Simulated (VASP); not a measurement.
Level of theory: PBE GGA, VASP's PBE PAW potentials (set 64) (plane waves; VASP 6.6.1).

VASP input:

**INCAR**
```
SYSTEM = NiSb
SIGMA = 0.136   ! width (eV)
PREC = Accurate
LMAXMIX = 4
GGA = PE   ! PBE
LCHARG = .FALSE.
LASPH = .TRUE.   ! aspherical one-centre terms
LWAVE = .FALSE.
EDIFF = 1E-6
ISIF = 2
ISMEAR = 0   ! Gaussian
ENCUT = 300   ! plane-wave cut-off (eV)
LREAL = .FALSE.
ALGO = Normal
NELM = 100   ! most electronic steps
```

KPOINTS:
```
Automatic
0
gamma
 7 7 5
0.5 0.5 0.5
```

**POSCAR**
```
NiSb
1
    3.9296700000     0.0000000000     0.0000000000
   -1.9648350000     3.4031940000     0.0000000000
    0.0000000000     0.0000000000     5.1161900000
Ni Sb
2 2
Direct
 -0.0073880000   0.0032970000   0.0026260000
 -0.0095670000  -0.0031720000   0.4785070000
  0.3509140000   0.6833450000   0.2609990000
  0.6660410000   0.3165290000   0.7578680000
```

POTCAR, in this order: Ni Sb (PBE.64 set). Program: vasp_std.

Output of the run:

**OSZICAR**
```
       N       E                     dE             d eps       ncg     rms          rms(c)
DAV:   1     0.130162059055E+03    0.13016E+03   -0.89147E+03 14062   0.104E+03
DAV:   2    -0.149642034923E+02   -0.14513E+03   -0.14097E+03 14166   0.268E+02
DAV:   3    -0.213611980777E+02   -0.63970E+01   -0.62079E+01 15949   0.664E+01
DAV:   4    -0.215200383702E+02   -0.15884E+00   -0.15815E+00 15585   0.106E+01
DAV:   5    -0.215245592694E+02   -0.45209E-02   -0.45195E-02 16575   0.186E+00    0.131E+01
DAV:   6    -0.239130955739E+02   -0.23885E+01   -0.33282E+01 15104   0.100E+02    0.166E+01
DAV:   7    -0.201537108046E+02    0.37594E+01   -0.12599E+01 15186   0.707E+01    0.401E+00
DAV:   8    -0.202186129762E+02   -0.64902E-01   -0.15185E+00 19021   0.110E+01    0.278E+00
DAV:   9    -0.201763079934E+02    0.42305E-01   -0.44212E-01 18525   0.152E+01    0.198E+00
DAV:  10    -0.201486868497E+02    0.27621E-01   -0.14911E-01 17946   0.104E+01    0.579E-01
DAV:  11    -0.201496675681E+02   -0.98072E-03   -0.87613E-03 15369   0.891E-01    0.431E-01
DAV:  12    -0.201495396512E+02    0.12792E-03   -0.14537E-03 21268   0.887E-01    0.191E-01
DAV:  13    -0.201491922102E+02    0.34744E-03   -0.11761E-03 20639   0.826E-01    0.346E-02
DAV:  14    -0.201491995670E+02   -0.73569E-05   -0.15339E-04 17216   0.120E-01    0.271E-02
DAV:  15    -0.201491965552E+02    0.30118E-05   -0.97150E-06 18485   0.612E-02    0.112E-02
DAV:  16    -0.201491965111E+02    0.44094E-07   -0.15014E-06  8582   0.116E-02
   1 F= -.20149197E+02 E0= -.20140091E+02  d E =-.182111E-01
```

OUTCAR:
```
------------------------ aborting loop because EDIFF is reached ----------------------------------------
  FORCE on cell =-STRESS in cart. coord.  units (eV):
  Direction    XX          YY          ZZ          XY          YZ          ZX
  --------------------------------------------------------------------------------------
  Total        2.9968885      1.3537925      2.1406120      0.2465089      0.0385651      0.3092068
  in kB       70.1765017     31.7010191     50.1255415      5.7723652      0.9030587      7.2405277
  external PRESSURE =      50.6676875 kB  Pullay stress =       0.0000000 kB
  volume of cell :       68.42
      direct lattice vectors                 reciprocal lattice vectors
     3.929670000  0.000000000  0.000000000     0.254474294  0.146920804  0.000000000
    -1.964835000  3.403194000  0.000000000     0.000000000  0.293841609  0.000000000
     0.000000000  0.000000000  5.116190000     0.000000000  0.000000000  0.195457948
 POSITION                                       TOTAL-FORCE (eV/Angst)
 -----------------------------------------------------------------------------------
      3.89416      0.01122      0.01344         0.517765     -0.071389     -0.549817
      1.93347      3.39240      2.44813         0.571366      0.215640      1.348821
      0.03632      2.32556      1.33532        -0.660213     -0.597189     -0.506505
      1.99539      1.07721      3.87740        -0.428919      0.452939     -0.292498
 -----------------------------------------------------------------------------------
    total drift:                               -0.000638      0.000109     -0.000338
  FREE ENERGIE OF THE ION-ELECTRON SYSTEM (eV)
  ---------------------------------------------------
  free  energy   TOTEN  =       -20.1491965111 eV

  energy  without entropy=      -20.1309853891  energy(sigma->0) =      -20.14009095
```
(Selected blocks of OUTCAR.)

At this cut-off the stress carries a Pulay error, which pulls relaxed volumes low.

The structure comes from a computed database's NiSb entry; how it stands against other phases isn't given here. The cell was not relaxed at this level, atoms are displaced from their ideal sites. The run is not spin-polarised, so no magnetic state was tried.
